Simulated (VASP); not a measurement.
SnGeTe3:

```
CELL_PARAMETERS angstrom
2.14812 1.24022 9.45900
-2.14812 1.24022 9.45900
0.00000 -2.48044 9.45900
ATOMIC_POSITIONS crystal
Sn 0.60255 0.60255 0.60255
Ge 0.40193 0.40193 0.40193
Te 0.20955 0.20955 0.20955
Te 0.78576 0.78576 0.78576
Te 0.99988 0.99988 0.99988
```

The cell was built by a generator and needn't be a form met in nature.

| Property | Result |
| --- | --- |
| Program | VASP 6.6.1 |
| Task | relaxation of cell and atoms |
| Functional | PBE |
| Potentials or basis | VASP PAW PBE potentials, release 64 (Sn_d, Ge_d, Te) |
| Cutoff | 520 eV |
| k mesh | 8 × 8 × 8 |
| Occupations | gaussian, width 0.1 eV |
| Spin | no spin polarisation |

At the start: pressure 0.1 GPa; volume 30.24 Å³/atom.

Question: How do energy, volume and symmetry change on relaxing?

Answer: Over 31 steps the energy falls by 9.6 meV/atom and the volume is 31.11 Å³/atom (+2.9 %); space group R3m (No. 160, to 0.05 Å).

The path:
```
step  energy change (eV)  largest force (eV/Å)  pressure (GPa)  volume (Å³)
   1              0.0000                0.1694            0.07       151.20
   2             -0.0081                0.1075           -0.05       151.48
   3             -0.0182                0.1352           -0.46       152.26
   4             -0.0224                0.1038            0.06       150.55
   5             -0.0225                0.1017            0.14       150.42
   6             -0.0225                0.1027            0.08       150.47
   7             -0.0240                0.0985            0.08       150.62
   8             -0.0282                0.0872            0.11       151.08
   9             -0.0339                0.1453            0.17       151.98
  10             -0.0319                0.3881            0.44       153.74
  11             -0.0354                0.2380            0.24       152.67
  12             -0.0366                0.2273            0.20       152.97
  13             -0.0394                0.1940            0.02       153.89
  14             -0.0418                0.1265           -0.29       155.73
  15             -0.0435                0.1033           -0.15       155.52
  16             -0.0444                0.0841           -0.06       155.35
  17             -0.0448                0.0914            0.11       155.01
  18             -0.0449                0.0762            0.01       155.13
  19             -0.0449                0.0795            0.05       155.11
  20             -0.0453                0.0726            0.01       155.23
  21             -0.0459                0.0741           -0.07       155.60
  22             -0.0459                0.0918           -0.14       155.76
  23             -0.0462                0.0867           -0.08       155.69
  24             -0.0468                0.0712            0.01       155.47
  25             -0.0470                0.0763            0.22       155.03
  26             -0.0471                0.0638            0.08       155.23
  27             -0.0475                0.0449            0.04       155.37
  28             -0.0479                0.0177           -0.03       155.67
  29             -0.0479                0.0141           -0.05       155.71
  30             -0.0479                0.0154           -0.04       155.70
  31             -0.0479                0.0074            0.04       155.57
```

Final structure:
```yaml
crystal:
  lattice:
    - [2.08639, 1.20458, 10.31701]
    - [-2.08639, 1.20458, 10.31701]
    - [0.00000, -2.40916, 10.31701]
  atoms:
    - { symbol: Sn, position: [0.60510, 0.60510, 0.60510] }
    - { symbol: Ge, position: [0.39905, 0.39905, 0.39905] }
    - { symbol: Te, position: [0.21541, 0.21541, 0.21541] }
    - { symbol: Te, position: [0.78063, 0.78063, 0.78063] }
    - { symbol: Te, position: [0.99947, 0.99947, 0.99947] }
```

Run time: the PBE cell relaxation behind this (5 atoms in its input) took 57 min of wall time on 4 MPI ranks of Intel Xeon 6975P-C (Granite Rapids). Launch command: `mpirun -np 4 vasp_std > vasp.out`. The host was shared, so the time is rough.
